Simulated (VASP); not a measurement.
# YAgSO (R3m) in VASP: single point with LDA

Aim: the single point of YAgSO with LDA.

Program: VASP 6.6.1. These are calculated values, not measurements. Logs are shortened: lines on timing, memory, paths and dates and some standing lists are left out, and cuts for length are marked.

### Step 1. The cell of the first run

Symmetry: R3m, No. 160, trigonal system. Conventional cell: a = 3.536 Å, b = 3.536 Å, c = 20.462 Å, α = 90.00°, β = 90.00°, γ = 120.00°. Within 3.0 Å of Y (site symmetry 3m) lie 3 O at 2.28 Å and 3 S at 2.63 Å and 1 Ag at 2.85 Å. Ag (site symmetry 3m) has 1 S at 2.31 Å and 3 O at 2.74 Å and 1 Y at 2.85 Å within 3.0 Å. Within 3.0 Å of S (site symmetry 3m) lie 1 Ag at 2.31 Å and 3 Y at 2.63 Å. Within 3.0 Å of O (site symmetry 3m) lie 3 Y at 2.28 Å and 3 Ag at 2.74 Å.

### Step 2. Single point, LDA

File INCAR:

```
  PREC = Accurate
  ENCUT = 520
  EDIFF = 1E-6
  ISMEAR = 0
  SIGMA = 0.01
  LREAL = False
  LASPH = True
  NELM = 60
  ALGO = Normal
  ISIF = 2
  LWAVE = False
  LCHARG = False
  GGA = CA
  NBANDS = 25
```

File KPOINTS:

```
regular mesh
0
Gamma
  8 8 8
```

File POSCAR:

```
YAgSO
1.0
    1.7677504328      1.0206111882      6.8205062785
   -1.7677504328      1.0206111882      6.8205062785
    0.0000000000     -2.0412223765      6.8205062785
Y Ag S O
1 1 1 1
Direct
    1.0128305664      1.0128305664      1.0128305664
    0.1521193870      0.1521193870      0.1521193870
    0.2648951517      0.2648951517      0.2648951517
    0.7291538948      0.7291538948      0.7291538948
```

Potentials or basis: VASP PAW LDA potentials, release 64 (Y_sv, Ag, S, O).

Launch:

```bash
$ cat potpaw_LDA.64/Y_sv/POTCAR potpaw_LDA.64/Ag/POTCAR potpaw_LDA.64/S/POTCAR potpaw_LDA.64/O/POTCAR > POTCAR
$ mpirun -np 1 vasp_std > vasp.out
```

OUTCAR:

```text
PREC = Accurate
   ENCUT = 520
   EDIFF = 1E-6
   ISMEAR = 0
   LREAL = False
   LASPH = True
   NELM = 60
   ISIF = 2
   GGA = CA

 ion  position               nearest neighbor table
   1  0.013  0.013  0.013-   4 2.28   4 2.28   4 2.28   3 2.63   3 2.63   3 2.63   2 2.85
   2  0.152  0.152  0.152-   3 2.31   4 2.74   4 2.74   4 2.74   1 2.85
   3  0.265  0.265  0.265-   2 2.31   1 2.63   1 2.63   1 2.63
   4  0.729  0.729  0.729-   1 2.28   1 2.28   1 2.28   2 2.74   2 2.74   2 2.74

  LATTYP: Found a trigonal (rhomboedric) cell.
 ALAT       =     7.1194026916
 COS(alpha) =     0.8766938371

  Lattice vectors:

 A1 = (   1.7677504328,   1.0206111882,   6.8205062785)
 A2 = (  -1.7677504328,   1.0206111882,   6.8205062785)
 A3 = (   0.0000000000,  -2.0412223765,   6.8205062785)

Analysis of symmetry for initial positions (statically):
=====================================================================
 Subroutine PRICEL returns:
 Original cell was already a primitive cell.

 Routine SETGRP: Setting up the symmetry group for a
 trigonal (rhombohedral) supercell.

 Subroutine GETGRP returns: Found  6 space group operations
 (whereof  6 operations were pure point group operations)
 out of a pool of 12 trial point group operations.

The static configuration has the point symmetry C_3v.

Analysis of symmetry for dynamics (positions and initial velocities):
=====================================================================
 Subroutine PRICEL returns:
 Original cell was already a primitive cell.

 Routine SETGRP: Setting up the symmetry group for a
 trigonal (rhombohedral) supercell.

 Subroutine GETGRP returns: Found  6 space group operations
 (whereof  6 operations were pure point group operations)
 out of a pool of 12 trial point group operations.

The dynamic configuration has the point symmetry C_3v.

 Subroutine INISYM returns: Found  6 space group operations
 (whereof  6 operations are pure point group operations),
 and found     1 'primitive' translations

----------------------------------------------------------------------------------------

                                     Primitive cell

  volume of cell :      73.8328

  direct lattice vectors                    reciprocal lattice vectors
     1.767750433  1.020611188  6.820506278     0.282845356  0.163300842  0.048872227
[... 88 lines left out ...]
   ENCUT  =  520.0 eV  38.22 Ry    6.18 a.u.  13.24 13.24 13.24*2*pi/ulx,y,z
   NELM   =     60;   NELMIN=  2; NELMDL= -5     # of ELM steps
   EDIFF  = 0.1E-05   stopping-criterion for ELM
   LREAL  =      F    real-space projection
   EDIFFG = 0.1E-04   stopping-criterion for IOM
   NSW    =      0    number of steps for IOM
   IBRION =     -1    ionic relax: 0-MD 1-quasi-New 2-CG
   NFREE  =      0    steps in history (QN), initial steepest desc. (CG)
   ISIF   =      2    stress and relaxation
   ISYM   =      2    0-nonsym 1-usesym 2-fastsym
   POTIM  = 0.5000    time-step for ionic-motion
   TEBEG  =    0.0;   TEEND  =   0.0 temperature during run
   PSTRESS=    0.0 pullay stress
   NELECT =      34.0000    total number of electrons
   NUPDOWN=      -1.0000    fix difference up-down
   EMIN   =  10.00;   EMAX   =-10.00  energy-range for DOS
   EFERMI =   0.00;   METHOD = LEGACY
   ISMEAR =     0;   SIGMA  =   0.01  broadening in eV -4-tet -1-fermi 0-gaus
   EFERMI_NEDOS =   21; number of points for ismear=-14 and -15
   IALGO  =     38    algorithm
   IMIX   =      4    mixing-type and parameters
     AMIX     =   0.40;   BMIX     =  1.00
     AMIX_MAG =   1.60;   BMIX_MAG =  1.00
  volume/ion in A,a.u.               =      18.46       124.56
  Fermi-wavevector in a.u.,A,eV,Ry     =   1.264207  2.389004 21.745084  1.598219
  Thomas-Fermi vector in A             =   2.397524
   LORBIT       =      0    0 simple, 1 ext, 2 COOP (PROOUT), +10 PAW based schemes
   GGA     = CA    functional components
   LHFCALC =     F    Hartree Fock is set to
   AEXX    =    0.0000 exact exchange contribution
   IVDW    =     0    specifies the selected vdW correction
   LEPSILON=     F    determine dielectric tensor
   LRPA    =     F    only Hartree local field effects (RPA)
 non-spin polarized calculation
 Gauss-broadening in eV      SIGMA  =   0.01
  energy-cutoff  :      520.00
  volume of cell :       73.83
 maximum number of plane-waves:      2023
 NGX is ok and might be reduce to    54
   NGX = 27   NGY = 27   NGZ = 27

 number of electron      34.0000001 magnetization

 Free energy of the ion-electron system (eV)
  ---------------------------------------------------
  ext. energy  EPLUGINS =         0.00000000
  ---------------------------------------------------
  free energy    TOTEN  =       -27.21019817 eV

  energy without entropy =      -27.21019817  energy(sigma->0) =      -27.21019817

 E-fermi :   4.0444     XC(G=0): -10.6831

 val. band max:        4.0040082685   @ k =   0.0000   0.0000   0.0000
 cond. band min:       4.0894804553   @ k =   0.0000   0.0000   0.0000
 fundamental gap:      0.0854721869
 Fermi energy:         4.0444449061

 k-point     1 :       0.0000    0.0000    0.0000
  band No.  band energies     occupation
      1     -37.0975      2.00000
      2     -17.6879      2.00000
      3     -17.0647      2.00000
      4     -17.0647      2.00000
      5     -13.1342      2.00000
      6      -8.0289      2.00000
[... 661 lines left out ...]
     24      11.5272      0.00000
     25      12.4521      0.00000

 [... further k-points ...]

------------------------ aborting loop because EDIFF is reached ----------------------------------------

  FORCE on cell =-STRESS in cart. coord.  units (eV):
  Direction    XX          YY          ZZ          XY          YZ          ZX
  --------------------------------------------------------------------------------------
  -------------------------------------------------------------------------------------
  Total        0.0102782      0.0102782      0.0989255      0.0000000     -0.0000000      0.0000000
  in kB        0.2230369      0.2230369      2.1466923      0.0000000     -0.0000000      0.0000000
  external PRESSURE =       0.8642554 kB  Pullay stress =       0.0000000 kB

 VOLUME and BASIS-vectors are now :
 -----------------------------------------------------------------------------
  energy-cutoff  :      520.00
  volume of cell :       73.83
      direct lattice vectors                 reciprocal lattice vectors
     1.767750433  1.020611188  6.820506278     0.282845356  0.163300842  0.048872227
    -1.767750433  1.020611188  6.820506278    -0.282845356  0.163300842  0.048872227
     0.000000000 -2.041222376  6.820506278     0.000000000 -0.326601685  0.048872227

 POSITION                                       TOTAL-FORCE (eV/Angst)
 -----------------------------------------------------------------------------------
      0.00000     -0.00000      0.26253         0.000000      0.000000     -0.029936
      0.00000     -0.00000      3.11259         0.000000      0.000000     -0.008073
      0.00000     -0.00000      5.42016         0.000000     -0.000000      0.004023
      0.00000     -0.00000     14.91960         0.000000     -0.000000      0.033987
 -----------------------------------------------------------------------------------
    total drift:                               -0.000000     -0.000000     -0.000349

  FREE ENERGIE OF THE ION-ELECTRON SYSTEM (eV)
  ---------------------------------------------------
  free  energy   TOTEN  =       -27.2101981683 eV

  energy  without entropy=      -27.2101981683  energy(sigma->0) =      -27.21019817
```

Wall time 13 min (1 thread of Intel Xeon 8259CL, shared host); peak memory 0.44 GiB.

What came out:

| Property | Result |
| --- | --- |
| Free energy | -27.2102 eV |
| Pressure | 0.1 GPa |
| Largest force | 0.034 eV/Å |
| Band gap on the k mesh | 0.09 eV, direct |

Forces on the atoms (eV/Å):
```
Y    0.000  0.000 -0.030
Ag   0.000  0.000 -0.008
S    0.000  0.000  0.004
O    0.000  0.000  0.034
```

Levels at points of the mesh, in eV from the valence-band top:
| k point | band 14 | band 15 | band 16 | band 17 | band 18 | band 19 | band 20 | band 21 |
| --- | --- | --- | --- | --- | --- | --- | --- | --- |
| (0.00, 0.00, 0.00) | -3.25 | -2.32 | 0.00 | 0.00 | 0.09 | 3.39 | 3.77 | 3.77 |
| (0.50, 0.00, 0.00) | -2.96 | -2.58 | -1.60 | -0.69 | 2.07 | 2.83 | 3.62 | 6.12 |
| (0.50, 0.50, 0.00) | -2.76 | -2.14 | -1.48 | -0.80 | 1.61 | 2.83 | 3.80 | 5.72 |
| (0.50, 0.50, 0.50) | -3.10 | -3.10 | -0.10 | -0.10 | 1.45 | 3.81 | 3.86 | 3.86 |

A k mesh can miss the band edges.
